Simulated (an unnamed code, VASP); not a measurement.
## MgSe in two plane-wave programs

One calculation is typed for both programs; each brings its own data sets. How far apart do they land? The cell is generated by rule, not measured, and may not be a known phase. The cell is taken from a series of runs on this material, whose earlier steps may have relaxed, scaled, displaced or heated it; both programs get it as it stands.

Calculated with the unnamed code; plane waves, with VASP 6.6.1 beside it; LDA.

The structure was built from a prototype and need not be the compound's stable phase.

**1. Starting point**

Symmetry: I4/mmm, No. 139, tetragonal system. Conventional cell: a = 3.896 Å, b = 3.896 Å, c = 5.330 Å, α = 90.00°, β = 90.00°, γ = 90.00°. Nearest to Se lie 6 Mg at 2.66 to 2.75 Å. Nearest to Mg lie 6 Se at 2.66 to 2.75 Å. Farther neighbours and most contacts between anions are not listed.

As a file:

```
Se Mg
1.0
     3.89600    0.00000    0.00000
     0.00000    3.89600    0.00000
     0.00000    0.00000    5.32958
Se Mg
2 2
Direct
  0.00000 0.00000 0.00000
  0.50000 0.50000 0.50000
  0.50000 0.50000 0.00000
  0.00000 0.00000 0.50000
```

**2. VASP: single point, LDA**

With cell and atoms fixed, the geometry can't cause a difference; cores, projectors, grids and the points listed under the comparison can.

Lines of VASP's logs that name or quote its potential files are left out.

File INCAR:

```
PREC = Accurate
ENCUT = 520
EDIFF = 1E-6
ISMEAR = 0
SIGMA = 0.01
LREAL = False
LASPH = True
NELM = 80
ALGO = Normal
ISIF = 2
LWAVE = False
LCHARG = True
GGA = CA
LELF = True
LVHAR = True
NBANDS = 16
```

File POSCAR:

```
MgSe
1.0
    3.8960000000      0.0000000000      0.0000000000
    0.0000000000      3.8960000000      0.0000000000
    0.0000000000      0.0000000000      5.3295841554
Se Mg
2 2
Direct
    0.0000000000      0.0000000000      0.0000000000
    0.5000000000      0.5000000000      0.5000000000
    0.5000000000      0.5000000000      0.0000000000
    0.0000000000      0.0000000000      0.5000000000
```

File KPOINTS:

```
Automatic mesh
0
Gamma
  6 6 6
```

The projector-augmented-wave data sets are Se and Mg (LDA family, release 64).

On the command line:

```console
mpirun -np 1 vasp_std > vasp.out
```

Numbers of over 12 decimals in the logs are rounded to 6 here.

Log:

```text
[banner, memory and clock lines left out]
POSCAR found type information on POSCAR SeMg
 POSCAR found :  2 types and       4 ions
 LDA part: xc-table for (Slater(with rela. corr.)+CA(PZ))
 , standard interpolation
 POSCAR, INCAR and KPOINTS ok, starting setup
 FFT: planning ... GRIDC
 FFT: planning ... GRID_SOFT
 FFT: planning ... GRID
 WAVECAR not read
 entering main loop
N       E                     dE             d eps       ncg     rms          rms(c)
DAV:   1     0.490669921990E+02    0.49067E+02   -0.59986E+03  1280   0.824E+02
DAV:   2    -0.136136109422E+02   -0.62681E+02   -0.55898E+02  1752   0.126E+02
DAV:   3    -0.178194452749E+02   -0.42058E+01   -0.41803E+01  1752   0.337E+01
DAV:   4    -0.178489110849E+02   -0.29466E-01   -0.29463E-01  1440   0.342E+00
DAV:   5    -0.178490816523E+02   -0.17057E-03   -0.17057E-03  1720   0.272E-01    0.434E+00
DAV:   6    -0.172714148749E+02    0.57767E+00   -0.63273E-01  1448   0.360E+00    0.268E+00
DAV:   7    -0.171704218859E+02    0.10099E+00   -0.26952E-01  1584   0.233E+00    0.127E+00
DAV:   8    -0.171631294140E+02    0.72925E-02   -0.17155E-02  1416   0.652E-01    0.284E-01
DAV:   9    -0.171628149371E+02    0.31448E-03   -0.49019E-04  1528   0.125E-01    0.142E-01
DAV:  10    -0.171627702950E+02    0.44642E-04   -0.37264E-04  1512   0.848E-02    0.443E-02
DAV:  11    -0.171627611817E+02    0.91133E-05   -0.20520E-05  1488   0.227E-02    0.159E-02
DAV:  12    -0.171627604861E+02    0.69559E-06   -0.29170E-06  1416   0.797E-03
   1 F= -.17162760E+02 E0= -.17162760E+02  d E =-.624407E-27
```

Parts of OUTCAR (step 2):

```text
 ion  position               nearest neighbor table
   1  0.000  0.000  0.000-   4 2.66   4 2.66   3 2.75   3 2.75   3 2.75   3 2.75
   2  0.500  0.500  0.500-   3 2.66   3 2.66   4 2.75   4 2.75   4 2.75   4 2.75
   3  0.500  0.500  0.000-   2 2.66   2 2.66   1 2.75   1 2.75   1 2.75   1 2.75
   4  0.000  0.000  0.500-   1 2.66   1 2.66   2 2.75   2 2.75   2 2.75   2 2.75

   2 primitive cells build up your supercell.

   2 primitive cells build up your supercell.

----------------------------------------------------------------------------------------

  volume of cell :      40.4484

  direct lattice vectors                    reciprocal lattice vectors
    -1.948000000 -1.948000000 -2.664792078    -0.000000000 -0.256673511 -0.187631900
     1.948000000  1.948000000 -2.664792078     0.256673511 -0.000000000 -0.187631900
     1.948000000 -1.948000000  2.664792078     0.256673511 -0.256673511  0.000000000

 Following reciprocal coordinates:
            Coordinates               Weight
  0.000000  0.000000  0.000000      1.000000
  0.166667  0.000000  0.000000      4.000000
  0.333333  0.000000  0.000000      4.000000
  0.500000  0.000000  0.000000      2.000000
  0.166667  0.166667  0.000000      4.000000
  0.333333  0.166667  0.000000      8.000000
  0.500000  0.166667  0.000000      4.000000
  0.333333  0.333333  0.000000      4.000000
  0.500000  0.333333  0.000000      4.000000
  0.500000  0.500000  0.000000      1.000000
  0.000000  0.000000  0.166667      2.000000
[...]
13      10.5188      0.00000
     14      10.8698      0.00000
     15      11.9092      0.00000
     16      12.0833      0.00000

 k-point    13 :       0.3333    0.0000    0.1667
  band No.  band energies     occupation
      1      -9.1785      2.00000
      2      -8.4450      2.00000
      3      -1.1250      2.00000
      4      -0.1772      2.00000
      5       0.5392      2.00000
      6       1.9566      2.00000
      7       2.2827      2.00000
      8       2.8958      2.00000
      9       6.7110      0.00000
     10       7.5797      0.00000
     11       9.7232      0.00000
     12       9.7233      0.00000
     13       9.8450      0.00000
     14      10.7619      0.00000
     15      10.8693      0.00000
     16      11.7962      0.00000

 k-point    14 :       0.5000    0.0000    0.1667
  band No.  band energies     occupation
      1      -8.7253      2.00000
      2      -8.7253      2.00000
      3      -1.0787      2.00000
      4      -1.0787      2.00000
      5       1.2986      2.00000
      6       1.2986      2.00000
      7       2.4960      2.00000
      8       2.4960      2.00000
      9       7.7884      0.00000
     10       7.7884      0.00000
     11       8.9729      0.00000
     12       8.9729      0.00000
     13       9.7397      0.00000
     14       9.7397      0.00000
     15      11.9151      0.00000
     16      11.9151      0.00000

 k-point    15 :       0.1667    0.1667    0.1667
  band No.  band energies     occupation
      1      -9.4262      2.00000
      2      -8.3729      2.00000
      3      -0.7803      2.00000
      4       0.5206      2.00000
      5       0.9193      2.00000
      6       1.1440      2.00000
      7       2.4710      2.00000
      8       2.8191      2.00000
      9       6.6904      0.00000
     10       7.6830      0.00000
     11       8.8924      0.00000
     12       9.3909      0.00000
     13       9.6761      0.00000
     14      10.4894      0.00000
     15      11.5988      0.00000
     16      11.6205      0.00000

 [... further k-points ...]

------------------------ aborting loop because EDIFF is reached ----------------------------------------

  FORCE on cell =-STRESS in cart. coord.  units (eV):
  Direction    XX          YY          ZZ          XY          YZ          ZX
  --------------------------------------------------------------------------------------
  augment    -9.12536    -9.12536    -9.15600    -0.00000     0.00000     0.00000
  -------------------------------------------------------------------------------------
  Total       -1.6029947     -1.6029947     -0.1427225      0.0000000      0.0000000     -0.0000000
  in kB      -31.7476393    -31.7476393     -2.8266484      0.0000000      0.0000000     -0.0000000
  external PRESSURE =     -22.1073090 kB  Pullay stress =       0.0000000 kB

 VOLUME and BASIS-vectors are now :
 -----------------------------------------------------------------------------
  energy-cutoff  :      520.00
  volume of cell :       80.90
      direct lattice vectors                 reciprocal lattice vectors
     3.896000000  0.000000000  0.000000000     0.256673511  0.000000000  0.000000000
     0.000000000  3.896000000  0.000000000     0.000000000  0.256673511  0.000000000
     0.000000000  0.000000000  5.329584155     0.000000000  0.000000000  0.187631900

 POSITION                                       TOTAL-FORCE (eV/Angst)
 -----------------------------------------------------------------------------------
      0.00000      0.00000      0.00000         0.000000      0.000000      0.000000
      1.94800      1.94800      2.66479        -0.000000     -0.000000     -0.000000
      1.94800      1.94800      0.00000         0.000000      0.000000      0.000000
      0.00000      0.00000      2.66479         0.000000      0.000000      0.000000
 -----------------------------------------------------------------------------------
    total drift:                                0.000000     -0.000000     -0.000000

  FREE ENERGIE OF THE ION-ELECTRON SYSTEM (eV)
  ---------------------------------------------------
  free  energy   TOTEN  =       -17.1627604861 eV

  energy  without entropy=      -17.1627604861  energy(sigma->0) =      -17.16276049

[... 9 further parts left out ...]
```

The run ends at a pressure of -2.21 GPa.

**3. The unnamed code: single point, LDA**

The unnamed code runs on its default PAW (the set named soft_2) files.

The same cell, functional (in two slightly different forms) and mesh now go to the unnamed code, which takes its cutoff from its data sets.

File input.yaml:

```yaml
crystal:
  lattice:
    - [3.896, 0.0, 0.0]
    - [0.0, 3.896, 0.0]
    - [0.0, 0.0, 5.3295841554]
  atoms:
    - { symbol: Se, position: [0.0, 0.0, 0.0] }
    - { symbol: Mg, position: [0.5, 0.5, 0.0] }
    - { symbol: Se, position: [0.5, 0.5, 0.5] }
    - { symbol: Mg, position: [0.0, 0.0, 0.5] }
kpoints:
  mp_grid: { grid: [6, 6, 6] }
  band_path: { path: [VBM, CBM], npoints: 24 }
scf:
  occupations: { method: fixed }
  max_iter: 120
hamiltonian:
  xc: lda
output:
  eigenvalues: true
checkpoint:
  write: MgSe.run
  compress: false
  write_wavefunctions: false
```

On the command line:

```console
dft run input.yaml --threads 4 --pin off --max-ram 16384MiB --backend cpu --events-out ev --progress --plain --runs-dir out
```

Log:

```text
Engine: dft, aarch64-unknown-linux-gnu
Pseudopotentials: kind: paw
Pseudopotential: Se, paw, valence charge 16, recommended cutoff 420 eV (normal), Se.paw
Pseudopotential: Mg, paw, valence charge 10, recommended cutoff 420 eV (normal), Mg.paw
Functional definition: SPW92
  exchange = slater_x
  correlation = pw_c
Crystal: 4 atoms, lattice volume = 80.897 Å³
Basis set: ecut = 420 eV, 1593 PW (Γ)
Bands: 32, of which v1, the nominal top of the filled ones, is band 26 counted from 1 (25 counted from 0)
Symmetry: 32 space group operations
Space group: I4/mmm (ITA 139), of the structure as read, at distance tolerance 4.3e-5 Å
k-points: 40 of 216
Non-local potential: Se, projectors of the file, l = 0: 2, l = 1: 2, l = 2: 3, l = 3: 1
Non-local potential: Mg, projectors of the file, l = 0: 3, l = 1: 2, l = 2: 1
PAW form: soft (Blöchl's): semilocal exchange-correlation on the pseudo side does not see the compensation charge
PAW frozen core: Se, regenerated for the run's functional, and the local potential with it (the file was generated under x = pbe(κ = 0.804, μ = 0.219515), c = pbe(β = 0.066725))
PAW frozen core: Mg, regenerated for the run's functional, and the local potential with it (the file was generated under x = pbe(κ = 0.804, μ = 0.219515), c = pbe(β = 0.066725))
PAW one-centre angular grid: Se, 590 points (default); XC on 64 Gauss nodes
PAW one-centre angular grid: Mg, 110 points (default); XC on 64 Gauss nodes
Initial density: superposition of atomic densities (neutral atoms: chi_scale 0, normalization atom), corrected by the library's trained network
Initial wavefunctions: pseudopotential atomic-orbital guess
Functional: x = slater, c = lda
SCF iter   1: F=—  HF=-14574.869918 eV  |F-HF|=—  |Δ(HF+E_count)|=         —  Δρ=5.94e-3  dr2=1.08e-2  ethr=1.77e-3  ⟨swp⟩=4.8  Hψ=4545  notcnv=0  defer=157
preconditioner: auto → Resta (q_TF=auto, 2.535 Å⁻¹)  ε∞=3.5  [insulator: Δε(μ)=1.515 eV  Ē_g=10.430 eV  n_scr=20 (ndim 8)  ℏωp=16.5 eV  f_vac=0.000  ε∞_Penn≈3.5]
SCF iter   2: F=—  HF=-14574.860878 eV  |F-HF|=—  |Δ(HF+E_count)|=   9.04e-3  Δρ=2.74e-3  dr2=3.06e-3  ethr=2.07e-5  ⟨swp⟩=2.0  Hψ=2719  notcnv=0  defer=160
SCF iter   3: F=—  HF=-14574.859942 eV  |F-HF|=—  |Δ(HF+E_count)|=   9.35e-4  Δρ=7.14e-4  dr2=3.22e-4  ethr=5.89e-6  ⟨swp⟩=2.0  Hψ=2311  notcnv=0  defer=156
SCF iter   4: F=—  HF=-14574.859878 eV  |F-HF|=—  |Δ(HF+E_count)|=   6.40e-5  Δρ=5.65e-5  dr2=2.07e-6  ethr=6.19e-7  ⟨swp⟩=2.5  Hψ=1553  notcnv=0  defer=122
SCF iter   5: F=—  HF=-14574.859876 eV  |F-HF|=—  |Δ(HF+E_count)|=   2.06e-6  Δρ=2.04e-5  dr2=4.70e-7  ethr=3.98e-9  ⟨swp⟩=2.0  Hψ=2251  notcnv=0  defer=69
SCF iter   6: F=-14574.859876 eV  HF=-14574.859876 eV  |F-HF|=1.88e-8  |Δ(HF+E_count)|=   6.42e-7  Δρ=5.64e-6  dr2=2.83e-8  ethr=1.92e-10  ⟨swp⟩=6.0  Hψ=5361  notcnv=0
SCF 1 converged in 6 iterations: F = -14574.859876 eV  dr2 = 2.83e-8
  greatest PAW one-centre occupation: 1.000 electrons in one spin orbital (limit 2), on the Mg atom at site 3 (counted from 0), in its partial waves of l = 0
NSCF: frozen V_eff on 40 k-points
NSCF: frozen V_eff on 40 k-points
[...]
SCF converged after 6 iterations
Free energy (F): -14574.859876 eV
Harris-Foulkes:  -14574.859876 eV  (|F-HF|=1.88e-8)
Internal energy: -14574.859876 eV  (E = F + TS)
E sigma→0 (E₀):  -14574.859876 eV
Fermi energy:    7.577352 eV
--- Per-component energies (eV) ---
  E_band       = -1414.609282
  E_kinetic    = 395.826959
  E_local      = -7663.944317  (includes V_loc(G=0)·N_el)
  E_nonlocal   = -988.178144
  E_hartree    = 3373.618395
  E_xc         = -268.054165
  E_vxc        = -276.134328  (∫ρ·V_xc dr)
  E_paw        = -4195.868162  (= ΣΔE_a)
  E_vpaw       = 370.595464  (= ΣTr[D̂ρ^β])
  E_aug_tail   = -0.001223  (compensation charges beyond the density's cutoff)
  E_ewald      = -5232.994903
  E_core_change = 4.735683  (= ΣΔE_core)
  E_smearing   = -0.000000  (= −TS)
  E_closure    = 0.000000  (closes the sum)
  Σ components = -14574.859876   (vs F -14574.859876, Δ=0.00e0)
--- Band table (eV; the first three rows and the last of 40) ---
  k-point 0: bands = [... 22 lower, 5.6284, 7.3985, 7.5774, 7.5774, 9.0957, 9.9061, 11.3439, 14.8044, ... 2 higher]
  k-point 1: bands = [... 22 lower, 5.7243, 6.7305, 7.3893, 7.3893, 9.4213, 10.6888, 11.4821, 14.5082, ... 2 higher]
  k-point 2: bands = [... 22 lower, 6.0030, 6.0030, 6.9405, 6.9405, 10.3324, 11.8941, 11.8990, 13.4793, ... 2 higher]
  k-point 39: bands = [... 22 lower, 4.2403, 4.2403, 4.7735, 4.7735, 12.1734, 12.1734, 14.6159, 14.6159, ... 2 higher]
```

Wall time 4.4 s (4 threads of Arm Neoverse V1, shared host); peak memory 0.39 GiB.

Reading the cycles: dr2 is the Hartree energy of the density residual (eV), the measure of convergence; HF is the Harris–Foulkes estimate of the energy, which meets the free energy F at convergence.

**4. Differences**

Known differences besides the potentials themselves: the two LDA forms differ slightly; fixed occupations in the unnamed code, narrow Gaussian smearing in VASP; the data sets hold 52 valence electrons in the unnamed code (on its default PAW (the set named soft_2) files) and 16 in VASP; the cutoff is 420 eV in the unnamed code and 520 eV in VASP; VASP's log shows a relativistic correction to its local exchange, the unnamed code's none. Total energies have different zeros and are not compared.

The two programs side by side:

| quantity | unnamed code | VASP | difference |
| --- | --- | --- | --- |
| gap on the k mesh (eV) | 1.518 | 1.503 | +0.015 |

A gap on the mesh is an upper bound, since the band edges may lie between its points.

**5. Summary of results**

| Property | Result |
| --- | --- |
| difference in gap on the k mesh (single point, LDA) | 0.015 eV |

What this shows: The difference in gap on the k mesh is 0.015 eV (single point, LDA), within the 0.08 eV picked in this series as the mark of a large difference. The data sets hold unlike numbers of valence electrons (52 in the unnamed code and 16 in VASP), so part of the differences may come from the potentials. Such differences can come from data sets, numerical settings and the points named under the comparisons, not from the functional's error against experiment.

[Lines on the potential files, build, host, timing and source positions are cut from VASP's logs without a mark.]

[Logs are printed without paths, hosts, clocks, repeated set-up lines and the standing remarks that a program may print on its own settings, such as how far it seeks lower states.]

[Hosts, paths, dates, database ids (printed as entryN), source tags and the programs' standing remarks are cut or masked in the printed files.]

[VASP runs that did not converge can be left out without a line of their own.]
